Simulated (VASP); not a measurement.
Crystal: Zn4Te3O.

```xyz
8
Lattice="-3.5311 3.5311 3.5311 3.5311 -3.5311 3.5311 3.5311 3.5311 -3.5311" Properties=species:S:1:pos:R:3 pbc="T T T"
Zn    1.3566    1.3566   -1.3566
Zn    1.3566   -1.3566    1.3566
Zn   -1.3566    1.3566    1.3566
Zn    2.1745    2.1745    2.1745
Te    0.0000    3.5311    0.0000
Te    3.5311    0.0000    0.0000
Te    0.0000    0.0000    3.5311
O     0.0000    0.0000    0.0000
```

The cell was built by a generator and needn't be a form met in nature.

```yaml
Program: VASP 6.6.1
Task: relaxation of cell and atoms
Functional: PBE
Potentials_or_basis: VASP PAW PBE potentials, release 64 (Zn, Te, O)
Cutoff: 520 eV
k_mesh: 3 × 3 × 3
Occupations: gaussian, width 0.15 eV
Spin: no spin polarisation
```

At the start: pressure -3.8 GPa; volume 22.01 Å³/atom.

How do energy, volume and symmetry change on relaxing?

Over 10 steps the energy falls by 131.7 meV/atom and the volume is 22.21 Å³/atom (+0.9 %); space group I-43m (No. 217, to 0.05 Å).

Step by step:
```csv
step,energy change (eV),largest force (eV/Å),pressure (GPa),volume (Å³)
1,0.0000,1.2495,-3.83,176.12
2,-0.4492,1.0470,0.26,163.04
3,-0.5011,0.9020,1.81,157.95
4,-0.2973,0.4607,8.61,148.07
5,-0.4957,0.8574,3.22,156.52
6,-0.7762,0.4883,4.50,158.88
7,-0.4117,2.1355,8.11,166.12
8,-0.9005,0.0088,3.23,160.90
9,-0.9091,0.1576,4.93,161.44
10,-1.0535,0.0662,-0.27,177.66
```

Final structure:
```cif
data_structure
_symmetry_space_group_name_H-M 'P 1'
_symmetry_Int_Tables_number 1
_cell_length_a 6.1339
_cell_length_b 6.1339
_cell_length_c 6.1339
_cell_angle_alpha 109.471
_cell_angle_beta 109.471
_cell_angle_gamma 109.471
_cell_volume 177.66
loop_
_atom_site_label
_atom_site_type_symbol
_atom_site_fract_x
_atom_site_fract_y
_atom_site_fract_z
_atom_site_occupancy
Zn1 Zn 0.00000 0.00000 0.33307 1
Zn2 Zn 0.00000 0.33307 0.00000 1
Zn3 Zn 0.33307 0.00000 0.00000 1
Zn4 Zn 0.66693 0.66693 0.66693 1
Te1 Te 0.50000 0.00000 0.50000 1
Te2 Te 0.00000 0.50000 0.50000 1
Te3 Te 0.50000 0.50000 0.00000 1
O1 O 0.00000 0.00000 0.00000 1
```

Caveat: the k mesh is coarse (spacing up to 0.42 Å⁻¹), so the values aren't converged; the relaxation stopped at a loose force limit of 0.08 eV/Å, so its end isn't a converged minimum.

Cost: the PBE cell relaxation behind this (8 atoms in its input) needed 2.1 min on one MPI rank of Intel Xeon Platinum 8488C (Sapphire Rapids). The command was `mpirun -np 1 vasp_std > vasp.out`. The host was shared with other jobs.
